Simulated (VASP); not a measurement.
# WSeS in VASP: further runs

WSeS is run at these levels: PBEsol, PBE0; tasks: single point.

All numbers are computed with VASP 6.6.1; they aren't measurements. Logs are shortened: lines on timing, memory, paths and dates and some standing lists are left out, and cuts for length are marked.

### 1 The cell of the first run

The cell holds a slab with vacuum, 3 atoms: a = 3.207 Å, b = 3.207 Å, c = 29.700 Å, α = 90.00°, β = 90.00°, γ = 120.00°.

### 2 Single point, PBEsol

Contents of INCAR:

```
PREC = Accurate ; ENCUT = 520
EDIFF = 1E-7 ; ISMEAR = 0
SIGMA = 0.01 ; LREAL = False
LASPH = True ; NELM = 100
ALGO = Normal ; ISIF = 2
LWAVE = False ; LCHARG = False
LDIPOL = True ; IDIPOL = 3
DIPOL = 0.5 0.5 0.501 ; GGA = PS
NBANDS = 20 ; LUSENCCL = False
```

Contents of KPOINTS:

```
Automatic mesh
0
Gamma
  6 6 1
```

Contents of POSCAR:

```
WSeS
1.0
    3.2071974962      0.0000000000      0.0000000000
   -1.6035987481      2.7775145067      0.0000000000
    0.0000000000      0.0000000000     29.7000000000
W S Se
1 1 1
Direct
    0.3333333333      0.6666666667      0.5029145149
    0.6666666667      0.3333333333      0.5545391362
    0.6666666667      0.3333333333      0.4454608638
```

Potentials or basis: VASP PAW PBE potentials, release 64 (W_sv, S, Se).

The run is started by

```
cat potpaw_PBE.64/W_sv/POTCAR potpaw_PBE.64/S/POTCAR potpaw_PBE.64/Se/POTCAR > POTCAR
mpirun -np 1 vasp_std > vasp.out
```

OUTCAR:

```text
PREC = Accurate
   ENCUT = 520
   EDIFF = 1E-7
   ISMEAR = 0
   LREAL = False
   LASPH = True
   NELM = 100
   ISIF = 2
   GGA = PS

 ion  position               nearest neighbor table
   1  0.333  0.667  0.503-   2 2.40   2 2.40   2 2.40   3 2.52   3 2.52   3 2.52
   2  0.667  0.333  0.555-   1 2.40   1 2.40   1 2.40
   3  0.667  0.333  0.445-   1 2.52   1 2.52   1 2.52

  LATTYP: Found a hexagonal cell.
 ALAT       =     3.2071974962
 C/A-ratio  =     9.2604212978

  Lattice vectors:

 A1 = (   3.2071974962,   0.0000000000,   0.0000000000)
 A2 = (  -1.6035987481,   2.7775145067,   0.0000000000)
 A3 = (   0.0000000000,   0.0000000000,  29.7000000000)

Analysis of symmetry for initial positions (statically):
=====================================================================
 Subroutine PRICEL returns:
 Original cell was already a primitive cell.

 Routine SETGRP: Setting up the symmetry group for a
 hexagonal supercell.

 Subroutine GETGRP returns: Found  6 space group operations
 (whereof  6 operations were pure point group operations)
 out of a pool of 24 trial point group operations.

The static configuration has the point symmetry C_3v.

Analysis of symmetry for dynamics (positions and initial velocities):
=====================================================================
 Subroutine PRICEL returns:
 Original cell was already a primitive cell.

 Routine SETGRP: Setting up the symmetry group for a
 hexagonal supercell.

 Subroutine GETGRP returns: Found  6 space group operations
 (whereof  6 operations were pure point group operations)
 out of a pool of 24 trial point group operations.

The dynamic configuration has the point symmetry C_3v.

 Subroutine INISYM returns: Found  6 space group operations
 (whereof  6 operations are pure point group operations),
 and found     1 'primitive' translations

----------------------------------------------------------------------------------------

                                     Primitive cell

  volume of cell :     264.5687

  direct lattice vectors                    reciprocal lattice vectors
     3.207197496  0.000000000  0.000000000     0.311798697  0.180017062 -0.000000000
    -1.603598748  2.777514507  0.000000000     0.000000000  0.360034123  0.000000000
     0.000000000  0.000000000 29.700000000     0.000000000 -0.000000000  0.033670034

  length of vectors
     3.207197496  3.207197496 29.700000000     0.360034123  0.360034123  0.033670034

  position of ions in fractional coordinates (direct lattice)
     0.333333333  0.666666667  0.502914515
     0.666666667  0.333333333  0.554539136
     0.666666667  0.333333333  0.445460864

  ion indices of the primitive-cell ions
   primitive index   ion index
                 1           1
                 2           2
                 3           3

----------------------------------------------------------------------------------------

 KPOINTS: Automatic mesh

Automatic generation of k-mesh.
 Grid dimensions read from file:
 generate k-points for:    6    6    1

 Generating k-lattice:

  Cartesian coordinates                     Fractional coordinates (reciprocal lattice)
     0.051966449  0.030002844 -0.000000000     0.166666667  0.000000000  0.000000000
     0.000000000  0.060005687  0.000000000     0.000000000  0.166666667  0.000000000
     0.000000000 -0.000000000  0.033670034     0.000000000  0.000000000  1.000000000

  Length of vectors
     0.060005687  0.060005687  0.033670034

  Shift w.r.t. Gamma in fractional coordinates (k-lattice)
     0.000000000  0.000000000  0.000000000

 Subroutine IBZKPT returns following result:
 ===========================================

 Found      7 irreducible k-points:

 Following reciprocal coordinates:
            Coordinates               Weight
  0.000000  0.000000  0.000000      1.000000
  0.166667  0.000000  0.000000      6.000000
  0.333333  0.000000  0.000000      6.000000
  0.500000  0.000000  0.000000      3.000000
  0.166667  0.166667  0.000000      6.000000
  0.333333  0.166667  0.000000     12.000000
  0.333333  0.333333  0.000000      2.000000
   k-points           NKPTS =      7   k-points in BZ     NKDIM =      7   number of bands    NBANDS=     20
   number of dos      NEDOS =    301   number of ions     NIONS =      3
   total plane-waves  NPLWV = 129024
   dimension x,y,z NGX =    24 NGY =   24 NGZ =  224
   dimension x,y,z NGXF=    48 NGYF=   48 NGZF=  448
   ions per type =               1   1   1
   NGX,Y,Z   is equivalent  to a cutoff of  12.44, 12.44, 12.54 a.u.
   NGXF,Y,Z  is equivalent  to a cutoff of  24.88, 24.88, 25.08 a.u.
 SYSTEM =  unknown system
   PREC   = accura    normal or accurate (medium, high low for compatibility)
   ISTART =      0    job   : 0-new  1-cont  2-samecut
   ICHARG =      2    charge: 1-file 2-atom 10-const
   ISPIN  =      1    spin polarized calculation?
   LNONCOLLINEAR =      F non collinear calculations
   LSORBIT =      F    spin-orbit coupling
   LASPH  =      T    aspherical Exc in radial PAW
   ENCUT  =  520.0 eV  38.22 Ry    6.18 a.u.   5.96  5.96 55.22*2*pi/ulx,y,z
   NELM   =    100;   NELMIN=  2; NELMDL= -5     # of ELM steps
   EDIFF  = 0.1E-06   stopping-criterion for ELM
   LREAL  =      F    real-space projection
   EDIFFG = 0.1E-05   stopping-criterion for IOM
   NSW    =      0    number of steps for IOM
   IBRION =     -1    ionic relax: 0-MD 1-quasi-New 2-CG
   NFREE  =      0    steps in history (QN), initial steepest desc. (CG)
   ISIF   =      2    stress and relaxation
   ISYM   =      2    0-nonsym 1-usesym 2-fastsym
   POTIM  = 0.5000    time-step for ionic-motion
   TEBEG  =    0.0;   TEEND  =   0.0 temperature during run
   PSTRESS=    0.0 pullay stress
   NELECT =      26.0000    total number of electrons
   NUPDOWN=      -1.0000    fix difference up-down
   EMIN   =  10.00;   EMAX   =-10.00  energy-range for DOS
   EFERMI =   0.00;   METHOD = LEGACY
   ISMEAR =     0;   SIGMA  =   0.01  broadening in eV -4-tet -1-fermi 0-gaus
   EFERMI_NEDOS =   21; number of points for ismear=-14 and -15
   IALGO  =     38    algorithm
   IMIX   =      4    mixing-type and parameters
     AMIX     =   0.40;   BMIX     =  1.00
     AMIX_MAG =   1.60;   BMIX_MAG =  1.00
  volume/ion in A,a.u.               =      88.19       595.13
  Fermi-wavevector in a.u.,A,eV,Ry     =   0.755474  1.427640  7.765412  0.570742
  Thomas-Fermi vector in A             =   1.853377
   LORBIT       =      0    0 simple, 1 ext, 2 COOP (PROOUT), +10 PAW based schemes
   GGA     = PS    functional components
   LHFCALC =     F    Hartree Fock is set to
   AEXX    =    0.0000 exact exchange contribution
   IVDW    =     0    specifies the selected vdW correction
   LEPSILON=     F    determine dielectric tensor
   LRPA    =     F    only Hartree local field effects (RPA)
 non-spin polarized calculation
 Gauss-broadening in eV      SIGMA  =   0.01
  energy-cutoff  :      520.00
  volume of cell :      264.57
 maximum number of plane-waves:      7200
 NGX is ok and might be reduce to    24
   NGX = 11   NGY = 11   NGZ =111

 number of electron      26.0000004 magnetization

 dipolmoment           0.000000      0.000000      0.033248 electrons x Angstroem

 Free energy of the ion-electron system (eV)
  ---------------------------------------------------
  ext. energy  EPLUGINS =         0.00000000
  ---------------------------------------------------
  free energy    TOTEN  =       -24.21118557 eV

  energy without entropy =      -24.21118557  energy(sigma->0) =      -24.21118557

 E-fermi :  -2.8573     XC(G=0):  -2.6850

 val. band max:       -2.9300391474   @ k =   0.3333   0.3333   0.0000
 cond. band min:      -1.1043525309   @ k =   0.1667   0.1667   0.0000
 fundamental gap:      1.8256866165
 Fermi energy:        -2.8572607784

 k-point     1 :       0.0000    0.0000    0.0000
  band No.  band energies     occupation
      1     -76.8234      2.00000
      2     -41.1002      2.00000
      3     -40.9221      2.00000
      4     -40.9221      2.00000
      5     -17.8526      2.00000
      6     -16.2807      2.00000
[... 12 lines left out ...]
     19       2.2947      0.00000
     20       2.4821      0.00000

 k-point     2 :       0.1667    0.0000    0.0000
  band No.  band energies     occupation
      1     -76.8196      2.00000
      2     -41.0856      2.00000
      3     -41.0008      2.00000
      4     -40.9404      2.00000
      5     -17.4111      2.00000
      6     -16.0833      2.00000
[... 12 lines left out ...]
     19       2.9725      0.00000
     20       3.0542      0.00000

 k-point     3 :       0.3333    0.0000    0.0000
  band No.  band energies     occupation
      1     -76.8121      2.00000
      2     -41.1550      2.00000
      3     -41.0561      2.00000
      4     -40.9769      2.00000
      5     -16.3519      2.00000
      6     -15.6284      2.00000
[... 12 lines left out ...]
     19       3.9284      0.00000
     20       4.3287      0.00000

 k-point     4 :       0.5000    0.0000    0.0000
  band No.  band energies     occupation
      1     -76.8083      2.00000
      2     -41.2305      2.00000
      3     -41.0414      2.00000
      4     -40.9951      2.00000
      5     -15.6634      2.00000
      6     -15.3535      2.00000
[... 12 lines left out ...]
     19       4.4753      0.00000
     20       4.6681      0.00000

 k-point     5 :       0.1667    0.1667    0.0000
  band No.  band energies     occupation
      1     -76.8140      2.00000
      2     -41.1023      2.00000
      3     -41.0635      2.00000
      4     -40.9827      2.00000
      5     -16.6506      2.00000
      6     -15.7490      2.00000
[... 12 lines left out ...]
     19       4.0252      0.00000
     20       4.0665      0.00000

 k-point     6 :       0.3333    0.1667    0.0000
  band No.  band energies     occupation
      1     -76.8083      2.00000
      2     -41.1920      2.00000
      3     -41.0414      2.00000
      4     -41.0349      2.00000
      5     -15.6939      2.00000
      6     -15.3419      2.00000
[... 12 lines left out ...]
     19       4.9069      0.00000
     20       5.4638      0.00000

 k-point     7 :       0.3333    0.3333    0.0000
  band No.  band energies     occupation
      1     -76.8064      2.00000
      2     -41.1532      2.00000
      3     -41.1219      2.00000
      4     -41.0340      2.00000
      5     -15.3398      2.00000
      6     -15.1612      2.00000
[... 12 lines left out ...]
     19       3.9659      0.00000
     20       6.2380      0.00000

------------------------ aborting loop because EDIFF is reached ----------------------------------------

 vacuum level on the upper side and lower side of the slab       (xc-potential included)         0.323        -0.340

  FORCE on cell =-STRESS in cart. coord.  units (eV):
  Direction    XX          YY          ZZ          XY          YZ          ZX
  --------------------------------------------------------------------------------------
  -------------------------------------------------------------------------------------
  Total        0.0876543      0.0876543      0.1272287      0.0000000      0.0000000      0.0000000
  in kB        0.5308176      0.5308176      0.7704723      0.0000000      0.0000000      0.0000000
  external PRESSURE =       0.6107025 kB  Pullay stress =       0.0000000 kB

 VOLUME and BASIS-vectors are now :
 -----------------------------------------------------------------------------
  energy-cutoff  :      520.00
  volume of cell :      264.57
      direct lattice vectors                 reciprocal lattice vectors
     3.207197496  0.000000000  0.000000000     0.311798697  0.180017062 -0.000000000
    -1.603598748  2.777514507  0.000000000     0.000000000  0.360034123  0.000000000
     0.000000000  0.000000000 29.700000000     0.000000000 -0.000000000  0.033670034

 POSITION                                       TOTAL-FORCE (eV/Angst)
 -----------------------------------------------------------------------------------
     -0.00000      1.85168     14.93656         0.000000     -0.000000      0.039956
      1.60360      0.92584     16.46981        -0.000000      0.000000      0.023951
      1.60360      0.92584     13.23019        -0.000000     -0.000000     -0.063906
 -----------------------------------------------------------------------------------
    total drift:                               -0.000000     -0.000000      0.000241

  FREE ENERGIE OF THE ION-ELECTRON SYSTEM (eV)
  ---------------------------------------------------
  free  energy   TOTEN  =       -24.2111855682 eV

  energy  without entropy=      -24.2111855682  energy(sigma->0) =      -24.21118557

 vacuum level on the upper side and lower side of the slab         2.842         2.166
```

Wall time 16 s (1 × NVIDIA H100 80GB with 1 thread of AMD EPYC 7R13 (Zen 3), shared host); peak memory 1.4 GiB.

Results:

```
Free energy            : -24.2112 eV
Largest force          : 0.064 eV/Å
Band gap on the k mesh : 1.83 eV
```

Forces in eV/Å, atoms in the order of the input:
```
W    0.000  0.000  0.040
S    0.000  0.000  0.024
Se   0.000  0.000 -0.064
```

Caveat: the PAW data sets were made with another functional, which shifts forces and pressure a little; spin-orbit coupling is left out, which moves the levels of the heavy elements.

### 3 Single point, PBE0

POSCAR is that of step 2.

Contents of INCAR.step1:

```
SYSTEM = WSeS
PREC = Accurate
ENCUT = 520
EDIFF = 1E-5
ISMEAR = 0
SIGMA = 0.01
LREAL = .FALSE.
LASPH = .TRUE.
NELM = 80
ALGO = Normal
ISIF = 2
LWAVE = .TRUE.
LCHARG = .FALSE.
LDIPOL = .TRUE.
IDIPOL = 3
DIPOL = 0.5 0.5 0.501
NBANDS = 20
GGA = PE
LUSENCCL = .FALSE.
```

Contents of INCAR.step2:

```
SYSTEM = WSeS
PREC = Accurate
ENCUT = 520
EDIFF = 1E-6
ISMEAR = 0
SIGMA = 0.01
LREAL = .FALSE.
LASPH = .TRUE.
NELM = 80
ALGO = Normal
ISIF = 2
LWAVE = .FALSE.
LCHARG = .FALSE.
LDIPOL = .TRUE.
IDIPOL = 3
DIPOL = 0.5 0.5 0.501
GGA = PE
LHFCALC = .TRUE.
AEXX = 0.25
PRECFOCK = Normal
NBANDS = 20
ISTART = 1
LUSENCCL = .FALSE.
```

Contents of KPOINTS:

```
regular mesh
0
G
  6 6 1
  0 0 0
```

Potentials or basis: VASP PAW PBE potentials, release 64 (W_sv, S, Se).

The run is started by

```
cat potpaw_PBE.64/W_sv/POTCAR potpaw_PBE.64/S/POTCAR potpaw_PBE.64/Se/POTCAR > POTCAR
cp INCAR.step1 INCAR
mpirun -np 1 vasp_std > vasp.out
cp INCAR.step2 INCAR
mpirun -np 1 vasp_std > vasp.out
```

It took 72 s on 1 × NVIDIA H100 80GB with 1 thread of AMD EPYC 7R13 (Zen 3), shared host; peak memory 1.3 GiB.

Results (log left out):

```
Free energy            : -29.1580 eV
Largest force          : 0.167 eV/Å
Band gap on the k mesh : 3.02 eV
```

Forces in eV/Å, atoms in the order of the input:
```
W    0.000  0.000 -0.065
S    0.000  0.000 -0.102
Se   0.000  0.000  0.167
```

Levels at points of the mesh, in eV from the valence-band top:
```
           k point  band 9  band 10  band 11  band 12  band 13  band 14  band 15  band 16  band 17  band 18
(0.00, 0.00, 0.00)   -3.16    -2.71    -1.42    -1.42    -0.20     4.45     4.45     4.70     4.70     5.60
(0.50, 0.00, 0.00)   -5.00    -3.73    -2.61    -1.19    -1.18     4.18     4.51     5.45     6.33     6.52
```

Caveat: the PAW data sets were made with another functional, which shifts forces and pressure a little; spin-orbit coupling is left out, which moves the levels of the heavy elements.
